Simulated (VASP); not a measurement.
VASP runs on Nb (bcc) share one base input (PBE GGA, plane waves, VASP's PBE PAW potentials (set 64)) and change the settings named in each case.

File POSCAR:
```
Nb
2.8578840
 -0.5773502353   0.5773502353   0.5773502353
  0.5773502353  -0.5773502353   0.5773502353
  0.5773502353   0.5773502353  -0.5773502353
Nb
1
Cart
  0.0000000000   0.0000000000   0.0000000000
```

### KPOINTS
```
Automatic
0
Gamma
 14 14 14
0 0 0
```

**INCAR**
```
! general
SYSTEM  = Nb
PREC    = Accurate
ENCUT   = 400   ! plane-wave cut-off (eV)
LREAL   = .FALSE.   ! projection in real space or not
LASPH   = .TRUE.   ! aspherical one-centre terms

! electronic loop
EDIFF   = 1E-6   ! SCF stop (eV)
NELM    = 100   ! most electronic steps
ALGO    = Normal
LMAXMIX = 4   ! l cut-off of mixed one-centre charges

! smearing
ISMEAR  = 1   ! Methfessel-Paxton
SIGMA   = 0.1

! functional
GGA     = PE   ! PBE

! ions
ISIF    = 2   ! forces and stress, cell fixed

! output
LWAVE   = .FALSE.
LCHARG  = .FALSE.
```

POTCAR, in this order: Nb_sv (PBE.64 set). Program: vasp_std.

```json
[
 {"change": "base run", "E(σ→0) (eV/atom)": "-10.2080", "pressure (GPa)": "0.83", "−TS (eV)": "-0.0001"},
 {"change": "ISMEAR = 2, SIGMA = 0.01", "E(σ→0) (eV/atom)": "-10.2081", "pressure (GPa)": "0.94", "−TS (eV)": "0.0000"},
 {"change": "ISMEAR = 0, SIGMA = 0.02", "E(σ→0) (eV/atom)": "-10.2081", "pressure (GPa)": "0.90", "−TS (eV)": "-0.0003"},
 {"change": "ISMEAR = 2, SIGMA = 0.3", "E(σ→0) (eV/atom)": "-10.2076", "pressure (GPa)": "0.93", "−TS (eV)": "-0.0022"},
 {"change": "SIGMA = 0.01", "E(σ→0) (eV/atom)": "-10.2081", "pressure (GPa)": "0.94", "−TS (eV)": "0.0000"},
 {"change": "ISMEAR = 0, SIGMA = 0.5", "E(σ→0) (eV/atom)": "-10.2184", "pressure (GPa)": "1.55", "−TS (eV)": "-0.1649"},
 {"change": "ISMEAR = -1, SIGMA = 0.2", "E(σ→0) (eV/atom)": "-10.2186", "pressure (GPa)": "1.62", "−TS (eV)": "-0.1700"},
 {"change": "ISMEAR = -5, SIGMA removed", "E(σ→0) (eV/atom)": "[?]", "pressure (GPa)": "[?]", "−TS (eV)": "0.0000"},
 {"change": "ISMEAR = -4, SIGMA removed", "E(σ→0) (eV/atom)": "-10.1565", "pressure (GPa)": "1.47", "−TS (eV)": "0.0000"}
]
```

Task: Some entries are withheld; supply them.

Result: 
- ISMEAR = -5, SIGMA removed, E(σ→0) (eV/atom): -10.2142
- ISMEAR = -5, SIGMA removed, pressure (GPa): 0.61

On a dense enough k-mesh, both tetrahedron methods (ISMEAR = -5 and -4) and small smearings would give the same energy, so their differences here are errors of the 14 × 14 × 14 mesh. In metals, the pressure at ISMEAR = -5 is also inexact, since Blöchl's corrections aren't variational.

The base run's pressure lies -0.65 GPa from that at 700 eV (Pulay error).

Left out are runs that ran out of time, are held back, or changed the cell or the kind of run, fixed moments of cells without a moment, rows past the twelfth, gaps on odd meshes, pressures of charged cells and columns that move by less than the noise.

The compound is Nb in the bcc structure. The cell was not relaxed at this level.
